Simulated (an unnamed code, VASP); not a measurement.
# LaSeI: VASP beside the unnamed code

```
La Se I
1.0
     4.59809    0.00000    0.00000
    -2.29904    3.90398    0.00000
     0.00000    0.00000   32.00000
La Se I
1 1 1
Direct
  0.99948 0.99895 0.50870
  0.33547 0.67093 0.54700
  0.66506 0.33011 0.44430
```

Change from the starting cell: strain along x +0.020, atoms relaxed.

Alike in both runs: functional PBE; dispersion D3(BJ); k mesh 6 × 6 × 1; occupations gaussian, width 0.02 eV; no spin polarisation.

The unnamed code relaxed the structure, and its values are those at the end. VASP's run is a single point on that final structure, the one shown.

|  | VASP | unnamed code |
| --- | --- | --- |
| version | VASP 6.6.1 | unnamed code |
| potentials or method | VASP PAW PBE potentials, release 64 (La, Se, I) | scalar-relativistic, plane waves, PAW |
| plane-wave cutoff (eV) | 520 | 420 |
| valence electrons in the cell | 24 | 44 |

|  | VASP | unnamed code | unnamed code less VASP |
| --- | --- | --- | --- |
| gap on the k mesh at the Fermi level (eV) | 3.09 | 3.08 | -0.017 |
| least direct gap on the mesh (eV) | 3.14 | 3.12 | -0.018 |
| rms of the force components (eV/Å) | 0.004 | 0.001 | -0.0027 |

The two sets of potentials don't hold the same shells in valence. The unnamed code warned: «stress_scf_threshold_loose».

Caveats: spin-orbit coupling is left out, which moves the levels of the heavy elements.

Run times:

|  | VASP | unnamed code |
| --- | --- | --- |
| wall time | not given | 63 s |
| run on | 1 core | 2 threads |
| processor | Intel Xeon Platinum 8488C (Sapphire Rapids) | Arm Neoverse V1 |
| launch command | `mpirun -np 1 vasp_std > vasp.out` | `dft run input.yaml --threads 2 --pin off --max-ram 4096MiB --backend cpu --events-out ev --progress --plain --runs-dir out` |

Each run was timed once on a shared host, so it is rough. The unnamed code's time covers its whole relaxation, of 4 steps. The unnamed code was a development build.
